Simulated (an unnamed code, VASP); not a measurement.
# Ni (free-standing square Ni monolayer, spacing 2.356 A): VASP beside the unnamed code

One calculation is typed for both programs; each brings its own data sets. How far apart do they land? The cell is taken from a series of runs on this material, whose earlier steps may have relaxed, scaled, displaced or heated it; both programs get it as it stands.

Method: plane waves, with VASP 6.6.1 beside it; PBE, in the unnamed code.

### Step 1. The starting structure

The cell holds 1 atom: 1 Ni. Its edges and angles: a = 2.356 Å, b = 2.356 Å, c = 14.000 Å, α = 90.0°, β = 90.0°, γ = 90.0°. As first built, before any earlier steps moved the atoms or strained the cell (in the runner's words): model lattice. Vacuum lies along c.

### Step 2. The unnamed code: single point, PBE, pair 1

The unnamed code runs on its PAW soft_1 files.

A single point takes one fixed geometry, so differences don't come from the geometry; what else differs is listed under the comparison.

File input.yaml:

```yaml
crystal:
  lattice:
    - [2.356, 0.0, 0.0]
    - [0.0, 2.356, 0.0]
    - [0.0, 0.0, 14.0]
  atoms:
    - { symbol: Ni, position: [0.0, 0.0, 0.5], spin: 1.0 }
magnetization:
  spin_polarized: true
kpoints:
  mp_grid: { grid: [8, 8, 1] }
hamiltonian:
  xc: pbe
  pseudopotentials: { kind: paw, paw: { folder: soft_1 } }
scf:
  occupations: { method: fermi_dirac, width: 0.1 }
  max_iter: 120
  convergence: { dr2_threshold: 1.0e-08 }
  lower_state_search: "off"
```

Launch:

```console
dft run input.yaml --threads 2 --pin off --max-ram 5120MiB --backend cpu --events-out ev --progress --plain --runs-dir out
```

Numbers of over 12 decimals in the logs are rounded to 6 here.

The log of the run:

```text
Engine: dft, aarch64-unknown-linux-gnu
Pseudopotentials: kind: paw
Pseudopotential: Ni, paw, valence charge 18, recommended cutoff 420 eV (normal), soft_1/Ni.paw
Functional definition: PBE
  parameter kappa = 0.804
  parameter beta = 0.066725
  exchange = pbe_x(kappa = kappa, mu = beta*pi^2/3)
  correlation = pbe_c(beta = beta)
Crystal: 1 atoms, lattice volume = 77.710 Å³
Basis set: ecut = 420 eV, 1499 PW (Γ)
Bands: 14, of which v1, the nominal top of the filled ones, is band 9 counted from 1 (8 counted from 0)
Symmetry: 16 space group operations
Space group: P4/mmm (ITA 123), of the structure as read, at distance tolerance 4.3e-5 Å
Magnetic group: BNS 123.339 (UNI 999), of the structure as read, at distance tolerance 4.3e-5 Å
k-points: 15 of 64
Non-local potential: Ni, projectors of the file, l = 0: 3, l = 1: 2, l = 2: 3, l = 3: 1
PAW form: soft (Blöchl's): semilocal exchange-correlation on the pseudo side does not see the compensation charge
PAW one-centre angular grid: Ni, 590 points (default); XC on 64 Gauss nodes
Initial density: superposition of atomic densities (neutral atoms: chi_scale 0, normalization atom)
Starting moments: Σ|m| = 1 μB on 1 of 1 site
Initial wavefunctions: pseudopotential atomic-orbital guess
Functional: x = pbe(κ = 0.804, μ = 0.219515), c = pbe(β = 0.066725)
SCF iter   1: F=—  HF=-5838.836628 eV  |F-HF|=—  |Δ(HF+E_count)|=         —  Δρ=5.38e-2 (↑2.92e-2 ↓5.38e-2)  dr2=4.02e0  dr2_m=1.24e-1  M=0.646 μB ∫|m|=0.670 μB  β_m=0.30  ethr=3.10e-3  ⟨swp⟩=5.8  Hψ=2384  notcnv=0
preconditioner: auto → LDOS  [metal: Δε(μ)=0.011 eV  Ē_g=10.277 eV  σ=0.100 eV  W_gap=0.03  n_scr=8 (ndim 8)  ℏωp=13.3 eV  f_vac=0.702  D(μ)=2.65/eV (n_scr^D=10)]
spin=Collinear: LDOS preconditioning applied to the charge; magnetization (m = ρ↑ − ρ↓) channel mixes plain (no charge-response kernel on spin).
SCF iter   2: F=—  HF=-5838.261856 eV  |F-HF|=—  |Δ(HF+E_count)|=   5.75e-1  Δρ=1.08e-2 (↑1.08e-2 ↓8.94e-3)  dr2=4.24e-1  dr2_m=7.04e-3  M=0.859 μB ∫|m|=0.870 μB  β_m=1.00  ethr=3.10e-3  ⟨swp⟩=2.8  Hψ=981  notcnv=0  defer=11
SCF iter   3: F=—  HF=-5838.179290 eV  |F-HF|=—  |Δ(HF+E_count)|=   8.26e-2  Δρ=7.38e-3 (↑7.38e-3 ↓4.18e-3)  dr2=1.53e-1  dr2_m=6.74e-3  M=0.874 μB ∫|m|=0.916 μB  β_m=1.00  ethr=2.35e-3  ⟨swp⟩=1.9  Hψ=579  notcnv=0  defer=11
SCF iter   4: F=—  HF=-5838.140654 eV  |F-HF|=—  |Δ(HF+E_count)|=   3.86e-2  Δρ=4.73e-3 (↑2.52e-3 ↓4.73e-3)  dr2=5.01e-3  dr2_m=7.18e-3  M=0.903 μB ∫|m|=0.971 μB  β_m=1.00  ethr=8.47e-4  ⟨swp⟩=3.2  Hψ=767  notcnv=0  defer=11
SCF iter   5: F=—  HF=-5838.149366 eV  |F-HF|=—  |Δ(HF+E_count)|=   8.71e-3  Δρ=1.97e-3 (↑9.46e-4 ↓1.97e-3)  dr2=2.24e-3  dr2_m=5.94e-4  M=0.902 μB ∫|m|=0.980 μB  β_m=1.00  ethr=2.78e-5  ⟨swp⟩=2.2  Hψ=703  notcnv=0  defer=11
SCF iter   6: F=—  HF=-5838.157821 eV  |F-HF|=—  |Δ(HF+E_count)|=   8.45e-3  Δρ=1.27e-3 (↑3.94e-4 ↓1.27e-3)  dr2=5.97e-4  dr2_m=2.39e-4  M=0.903 μB ∫|m|=0.986 μB  β_m=0.30  ethr=1.25e-5  ⟨swp⟩=2.3  Hψ=680  notcnv=0  defer=11
Mixer restart at iter 6: flushing history
spin-set hold released at iteration 6 (site moments contracting): the magnetisation degrees of freedom join the quasi-Newton model from the next iteration; the mixer history was flushed
SCF iter   7: F=—  HF=-5838.161599 eV  |F-HF|=—  |Δ(HF+E_count)|=   3.78e-3  Δρ=1.40e-3 (↑4.49e-4 ↓1.40e-3)  dr2=5.10e-4  dr2_m=4.64e-4  M=0.908 μB ∫|m|=0.993 μB  β_m=0.53  ethr=3.32e-6  ⟨swp⟩=2.0  Hψ=623  notcnv=0  defer=10
SCF iter   8: F=—  HF=-5838.166569 eV  |F-HF|=—  |Δ(HF+E_count)|=   4.97e-3  Δρ=7.96e-4 (↑7.96e-4 ↓7.31e-4)  dr2=1.72e-4  dr2_m=2.77e-4  M=0.917 μB ∫|m|=1.011 μB  β_m=0.69  ethr=2.83e-6  ⟨swp⟩=2.0  Hψ=791  notcnv=0  defer=10
SCF iter   9: F=—  HF=-5838.166987 eV  |F-HF|=—  |Δ(HF+E_count)|=   4.18e-4  Δρ=1.08e-3 (↑1.37e-4 ↓1.08e-3)  dr2=5.49e-4  dr2_m=1.94e-4  M=0.926 μB ∫|m|=1.023 μB  β_m=0.70  ethr=9.56e-7  ⟨swp⟩=2.0  Hψ=888  notcnv=0  defer=9
SCF iter  10: F=—  HF=-5838.166948 eV  |F-HF|=—  |Δ(HF+E_count)|=   3.90e-5  Δρ=1.67e-4 (↑7.44e-5 ↓1.67e-4)  dr2=1.42e-5  dr2_m=3.06e-6  M=0.923 μB ∫|m|=1.023 μB  β_m=0.63  ethr=9.56e-7  ⟨swp⟩=2.2  Hψ=707  notcnv=0  defer=9
SCF iter  11: F=—  HF=-5838.166961 eV  |F-HF|=—  |Δ(HF+E_count)|=   1.28e-5  Δρ=4.80e-5 (↑1.88e-5 ↓4.80e-5)  dr2=3.74e-7  dr2_m=6.80e-7  M=0.923 μB ∫|m|=1.023 μB  β_m=0.82  ethr=7.90e-8  ⟨swp⟩=2.2  Hψ=612  notcnv=0  defer=9
SCF iter  12: F=—  HF=-5838.166966 eV  |F-HF|=—  |Δ(HF+E_count)|=   5.70e-6  Δρ=3.56e-5 (↑5.88e-6 ↓3.56e-5)  dr2=2.87e-7  dr2_m=2.35e-7  M=0.923 μB ∫|m|=1.023 μB  β_m=0.91  ethr=2.08e-9  ⟨swp⟩=2.4  Hψ=658  notcnv=0  defer=9
SCF iter  13: F=—  HF=-5838.166967 eV  |F-HF|=—  |Δ(HF+E_count)|=   4.16e-7  Δρ=7.79e-6 (↑2.17e-6 ↓7.79e-6)  dr2=2.24e-8  dr2_m=9.87e-9  M=0.923 μB ∫|m|=1.023 μB  β_m=0.95  ethr=1.60e-9  ⟨swp⟩=2.0  Hψ=640  notcnv=0  defer=9
iter 14 met the thresholds in force, and the SCF goes on: an eigenvalue changes by 0.30 meV, over its tolerance of 0.16 meV (output.eigenvalues, Limitations)
SCF iter  14: F=-5838.166967 eV  HF=-5838.166967 eV  |F-HF|=1.84e-9  |Δ(HF+E_count)|=   7.07e-8  Δρ=1.36e-6 (↑8.67e-7 ↓1.36e-6)  dr2=2.02e-9  dr2_m=8.73e-11  M=0.923 μB ∫|m|=1.023 μB  β_m=0.95  ethr=5.56e-11  ⟨swp⟩=3.0  Hψ=1011  notcnv=0
SCF iter  15: F=-5838.166967 eV  HF=-5838.166967 eV  |F-HF|=9.09e-13  |Δ(HF+E_count)|=  3.91e-11  Δρ=1.38e-7 (↑9.10e-8 ↓1.38e-7)  dr2=1.44e-11  dr2_m=2.68e-12  M=0.923 μB ∫|m|=1.023 μB  ethr=1.12e-11  ⟨swp⟩=1.0  Hψ=1119  notcnv=0
SCF 1 converged in 15 iterations: F = -5838.166967 eV  dr2 = 1.44e-11
  greatest PAW one-centre occupation: 1.001 electrons in one spin orbital (limit 2), on the Ni atom at site 0 (counted from 0), in its partial waves of l = 1
SCF converged after 15 iterations
an eigenvalue changed by more than its tolerance at an iteration that met the thresholds in force, so the SCF went on 1 time: the last check found none over its tolerance
Magnetization: 0.9229 μB (9.4614 up, 8.5386 down)
Absolute magnetization: 1.0229 μB (∫|ρ↑−ρ↓|, with the PAW one-centre terms)
Spin contamination: 0.0164 ħ² per cell (⟨S²⟩ above its minimum at these occupations)
Per-site moments (μB) at R_I (Å): [(0.965736, 0.971850)]
Free energy (F): -5838.166967 eV
Harris-Foulkes:  -5838.166967 eV  (|F-HF|=9.09e-13)
Internal energy: -5838.088240 eV  (E = F + TS)
E sigma→0 (E₀):  -5838.127603 eV
Entropy (-TS):   -0.078727 eV (-78.727 meV/atom)
Fermi energy:    -1.858944 eV
--- Per-component energies (eV) ---
  E_band       = -635.048287
  E_kinetic    = 336.110784
  E_local      = -13069.606561  (includes V_loc(G=0)·N_el)
  E_nonlocal   = -113.326531
  E_hartree    = 6479.966918
  E_xc         = -109.785020
  E_vxc        = -141.357803  (∫ρ·V_xc dr)
  E_paw        = -1660.993233  (= ΣΔE_a)
  E_vpaw       = -606.803233  (= ΣTr[D̂ρ^β])
  E_aug_tail   = 0.000899  (compensation charges beyond the density's cutoff)
  E_ewald      = 2299.544505
  E_smearing   = -0.078727  (= −TS)
  E_closure    = 0.000000  (closes the sum)
  Σ components = -5838.166967   (vs F -5838.166967, Δ=0.00e0)
```

Wall time 1.2 s (2 threads of Arm Neoverse V2, shared host); peak memory 0.27 GiB.

In the SCF lines HF is the Harris–Foulkes energy and dr2 the Hartree energy of the density residual, in eV; the loop may stop once dr2 is under the threshold and the program's other checks hold. Hψ counts applications of the Hamiltonian.

### Step 3. VASP: single point, PBE, pair 1

The same cell, functional, mesh and smearing now go to VASP, with its own data sets.

Lines of VASP's logs that name or quote its potential files are left out.

File INCAR:

```
SYSTEM = Ni
PREC = Accurate
ENCUT = 520
EDIFF = 1E-06
NELM = 200
ISMEAR = -1
SIGMA = 0.1
LREAL = .FALSE.
ALGO = Normal
GGA = PE
NBANDS = 12
ISPIN = 2
MAGMOM = 0.97
LASPH = .TRUE.
LMAXMIX = 4
LORBIT = 11
LWAVE = .FALSE.
LCHARG = .FALSE.
ISIF = 2
GGA_COMPAT = .FALSE.
KPAR = 2
```

File POSCAR:

```
Ni
1.0
    2.3560000000      0.0000000000      0.0000000000
    0.0000000000      2.3560000000      0.0000000000
    0.0000000000      0.0000000000     14.0000000000
Ni
1
Direct
    0.0000000000      0.0000000000      0.5000000000
```

File KPOINTS:

```
Automatic mesh
0
Gamma
8 8 1
0 0 0
```

PAW data sets: Ni (PBE family, release 64).

Launch:

```console
mpirun -np 2 vasp_std
```

The log of the run:

```text
[banner, memory and clock lines left out]
running    2 mpi-ranks, on    1 nodes
 distrk:  each k-point on    1 cores,    2 groups
 distr:  one band on    1 cores,    1 groups

 POSCAR found type information on POSCAR Ni
 POSCAR found :  1 types and       1 ions
 LDA part: xc-table for (Slater+PW92), standard interpolation
 POSCAR, INCAR and KPOINTS ok, starting setup
 FFT: planning ... GRIDC
 FFT: planning ... GRID_SOFT
 FFT: planning ... GRID
 WAVECAR not read
 entering main loop
       N       E                     dE             d eps       ncg     rms          rms(c)
DAV:   1     0.421558295699E+02    0.42156E+02   -0.37638E+03   720   0.638E+02
DAV:   2    -0.320457419088E+01   -0.45360E+02   -0.42914E+02   804   0.144E+02
DAV:   3    -0.446118278136E+01   -0.12566E+01   -0.12534E+01   840   0.287E+01
DAV:   4    -0.447455157761E+01   -0.13369E-01   -0.13368E-01   896   0.341E+00
DAV:   5    -0.447484243345E+01   -0.29086E-03   -0.29085E-03   856   0.370E-01    0.776E+00
DAV:   6    -0.462662939640E+01   -0.15179E+00   -0.15921E+01   856   0.472E+01    0.938E+00
DAV:   7    -0.393978542343E+01    0.68684E+00   -0.33235E+00   820   0.218E+01    0.170E+00
DAV:   8    -0.392923579335E+01    0.10550E-01   -0.21136E-01   748   0.434E+00    0.110E+00
DAV:   9    -0.392716744922E+01    0.20683E-02   -0.12329E-02   756   0.115E+00    0.479E-01
DAV:  10    -0.392635797601E+01    0.80947E-03   -0.60348E-03   768   0.890E-01    0.186E-01
DAV:  11    -0.392624426985E+01    0.11371E-03   -0.69999E-04   824   0.226E-01    0.108E-01
DAV:  12    -0.392616860549E+01    0.75664E-04   -0.74439E-04   780   0.317E-01    0.552E-02
DAV:  13    -0.392605108491E+01    0.11752E-03   -0.13695E-04   780   0.896E-02    0.296E-02
DAV:  14    -0.392599934918E+01    0.51736E-04   -0.23904E-05   768   0.414E-02    0.139E-02
DAV:  15    -0.392597509622E+01    0.24253E-04   -0.92603E-05   784   0.611E-02    0.110E-02
DAV:  16    -0.392599768945E+01   -0.22593E-04   -0.13949E-05   728   0.230E-02    0.897E-03
DAV:  17    -0.392601708557E+01   -0.19396E-04   -0.13038E-05   768   0.197E-02    0.480E-03
DAV:  18    -0.392600862262E+01    0.84629E-05   -0.54840E-06   836   0.117E-02    0.355E-03
DAV:  19    -0.392608052250E+01   -0.71900E-04   -0.56341E-06   792   0.821E-03    0.268E-03
DAV:  20    -0.392613465692E+01   -0.54134E-04   -0.42775E-06   760   0.665E-03    0.134E-03
DAV:  21    -0.392615445895E+01   -0.19802E-04   -0.84510E-07   768   0.350E-03    0.643E-04
DAV:  22    -0.392616154297E+01   -0.70840E-05   -0.16069E-07   776   0.157E-03    0.393E-04
DAV:  23    -0.392616805868E+01   -0.65157E-05   -0.38864E-07   752   0.209E-03    0.140E-04
DAV:  24    -0.392616831985E+01   -0.26117E-06   -0.47057E-09   736   0.353E-04
   1 F= -.39261683E+01 E0= -.38866951E+01  d E =-.789465E-01  mag=     0.9058
```

From OUTCAR (step 3):

```text
ion  position               nearest neighbor table
   1  0.000  0.000  0.500-

  LATTYP: Found a simple tetragonal cell.
 ALAT       =     2.3560000000
 C/A-ratio  =     5.9422750424

 Subroutine GETGRP returns: Found 16 space group operations
 (whereof 16 operations were pure point group operations)

The static configuration has the point symmetry D_4h.

 Found     15 irreducible k-points:

   k-points           NKPTS =     15   k-points in BZ     NKDIM =     15   number of bands    NBANDS=     12

   dimension x,y,z NGX =    18 NGY =   18 NGZ =  108
   dimension x,y,z NGXF=    36 NGYF=   36 NGZF=  216

   ENCUT  =  520.0 eV  38.22 Ry    6.18 a.u.   4.38  4.38 26.03*2*pi/ulx,y,z

   NELECT =      10.0000    total number of electrons

 k-points in reciprocal lattice and weights: Automatic mesh
   0.00000000  0.00000000  0.00000000       0.016
   0.12500000  0.00000000  0.00000000       0.062
   0.25000000  0.00000000  0.00000000       0.062
   0.37500000  0.00000000  0.00000000       0.062
   0.50000000  0.00000000  0.00000000       0.031
   0.12500000  0.12500000  0.00000000       0.062
   0.25000000  0.12500000  0.00000000       0.125
   0.37500000  0.12500000  0.00000000       0.125
   0.50000000  0.12500000  0.00000000       0.062
[...]
0.50000000  0.37500000  0.00000000       0.062
   0.50000000  0.50000000  0.00000000       0.016

 average (electrostatic) potential at core
       1 -94.0869

 E-fermi :  -3.0535

 spin component 1
 k-point     1 :       0.0000    0.0000    0.0000
  band No.  band energies     occupation
    ...
      2      -6.4765      1.00000
      3      -4.8489      1.00000
      4      -3.9816      0.99991
      5      -3.9816      0.99991
      6      -3.7734      0.99925
      7      -2.0371      0.00004
      8       1.6878      0.00000
      9       2.7433      0.00000
     10       3.2005      0.00000
     11       6.1371      0.00000
    ...

 k-point     2 :       0.1250    0.0000    0.0000
  band No.  band energies     occupation
    ...
      2      -6.2990      1.00000
      3      -4.7381      1.00000
      4      -4.4045      1.00000
      5      -3.9623      0.99989
      6      -3.9121      0.99981
      7      -1.3489      0.00000
      8       2.0963      0.00000
      9       3.1881      0.00000
     10       3.6037      0.00000
     11       6.5839      0.00000
    ...

 k-point     3 :       0.2500    0.0000    0.0000
  band No.  band energies     occupation
    ...
      2      -5.5643      1.00000
      3      -5.0646      1.00000
      4      -4.4503      1.00000
      5      -4.2345      0.99999
      6      -3.9154      0.99982
      7       0.2017      0.00000
      8       3.3223      0.00000
      9       4.4978      0.00000
     10       4.8129      0.00000
     11       7.8965      0.00000
    ...

 k-point     4 :       0.3750    0.0000    0.0000
  band No.  band energies     occupation
    ...
      2      -5.5495      1.00000
      3      -4.5411      1.00000
      4      -4.2032      0.99999
      5      -3.8682      0.99971
      6      -3.5413      0.99245
      7       2.3609      0.00000
      8       4.2977      0.00000
      9       5.4908      0.00000
     10       6.6007      0.00000
     11       6.9344      0.00000
    ...

 k-point     5 :       0.5000    0.0000    0.0000
  band No.  band energies     occupation
      1      -6.1714      1.00000
      2      -5.7247      1.00000
      3      -4.6639      1.00000
      4      -4.0438      0.99995
      5      -3.8485      0.99965
      6      -1.6186      0.00000
      7       1.6485      0.00000
      8       4.3418      0.00000
      9       6.6569      0.00000
     10       8.1976      0.00000
    ...

 k-point     6 :       0.1250    0.1250    0.0000
  band No.  band energies     occupation
    ...
      2      -6.1372      1.00000
      3      -4.6367      1.00000
      4      -4.5129      1.00000
      5      -4.1609      0.99998
      6      -4.0386      0.99995
      7      -0.7513      0.00000
      8       2.5065      0.00000
      9       3.6315      0.00000
     10       4.0096      0.00000
     11       7.0298      0.00000
    ...

  Total       -1.2004570     -1.2004570     -0.0020286      0.0000000     -0.0000000      0.0000000
  in kB      -24.7501927    -24.7501927     -0.0418237      0.0000000     -0.0000000      0.0000000
  external PRESSURE =     -16.5140697 kB  Pullay stress =       0.0000000 kB

  energy-cutoff  :      520.00
  volume of cell :       77.71
      direct lattice vectors                 reciprocal lattice vectors
     2.356000000  0.000000000  0.000000000     0.424448217  0.000000000  0.000000000
     0.000000000  2.356000000  0.000000000     0.000000000  0.424448217  0.000000000
     0.000000000  0.000000000 14.000000000     0.000000000  0.000000000  0.071428571

 POSITION                                       TOTAL-FORCE (eV/Angst)
 -----------------------------------------------------------------------------------
      0.00000      0.00000      7.00000         0.000000      0.000000      0.000000
 -----------------------------------------------------------------------------------
    total drift:                                0.000000     -0.000000      0.000000

  FREE ENERGIE OF THE ION-ELECTRON SYSTEM (eV)
  ---------------------------------------------------
  free  energy   TOTEN  =        -3.9261683198 eV

  energy  without entropy=       -3.8472217982  energy(sigma->0) =       -3.88669506

 total charge
# of ion       s       p       d       tot
------------------------------------------
    1        0.500   0.245   8.289   9.034

 magnetization (x)
# of ion       s       p       d       tot
------------------------------------------
    1        0.005  -0.012   0.942   0.935

[... 6 further parts left out ...]
```

The cell holds one magnetic atom, so no antiferromagnetic order fits into it.

### Step 4. Side by side

Known differences besides the potentials themselves: VASP starts from the moments at which the unnamed code ended; the data sets hold 18 valence electrons in the unnamed code (on its PAW soft_1 files) and 10 in VASP; the cutoff is 420 eV in the unnamed code and 520 eV in VASP; site moments are counted in spheres of each program's own size. Total energies have different zeros and are not compared.

The two programs side by side:

```
          quantity  unnamed  VASP  difference
 total moment (μB)    0.92  0.91       +0.02
moment on Ni1 (μB)    0.97  0.94       +0.03
```

Where the cell holds vacuum, a pressure given here is an average over it and none of the material.

### Step 5. The unnamed code: single point, PBE, pair 2

A single point takes one fixed geometry, so differences don't come from the geometry; what else differs is listed under the comparison.

The cell is taken from a series of runs on this material, whose earlier steps may have relaxed, scaled, displaced or heated it; both programs get it as it stands.

input.yaml, the sections that differ from step 2:

```yaml
crystal:
  lattice:
    - [2.356, 0.0, 0.0]
    - [0.0, 2.356, 0.0]
    - [0.0, 0.0, 14.0]
  atoms:
    - { symbol: Ni, position: [0.0, 0.0, 0.5], spin: 0.97 }
kpoints:
  mp_grid: { grid: [23, 23, 1] }
basis:
  ecutwfc: 420.0
checkpoint:
  read: start
  write: ck
  compress: false
  write_wavefunctions: false
  write_every: 100000
# magnetization, hamiltonian, scf: as in step 2
```

Launch:

```console
dft run input.yaml --threads 2 --pin off --max-ram 5120MiB --backend cpu --events-out ev --progress --plain --runs-dir out
```

The log of the run:

```text
[...]
SCF converged after 10 iterations
[...]
Magnetization: 0.9319 μB (9.4660 up, 8.5340 down)
Absolute magnetization: 1.0149 μB (∫|ρ↑−ρ↓|, with the PAW one-centre terms)
[...]
Per-site moments (μB) at R_I (Å): [(0.964945, 0.971850)]
Free energy (F): -5838.177109 eV
[...]
Internal energy: -5838.099056 eV  (E = F + TS)
E sigma→0 (E₀):  -5838.138083 eV
Entropy (-TS):   -0.078054 eV (-78.054 meV/atom)
Fermi energy:    -1.839313 eV
[...]
```

It took 3.7 s on 2 threads of Arm Neoverse V2, shared host; peak memory 0.38 GiB.

(Continued in part 2 of 2.)

[Lines on the potential files, build, host, timing and source positions are cut from VASP's logs without a mark.]

[Logs are printed without paths, hosts, clocks, repeated set-up lines and the standing remarks that a program may print on its own settings, such as how far it seeks lower states.]

[Hosts, paths, dates, database ids (printed as entryN), source tags and the programs' standing remarks are cut or masked in the printed files.]

[VASP runs that did not converge can be left out without a line of their own.]
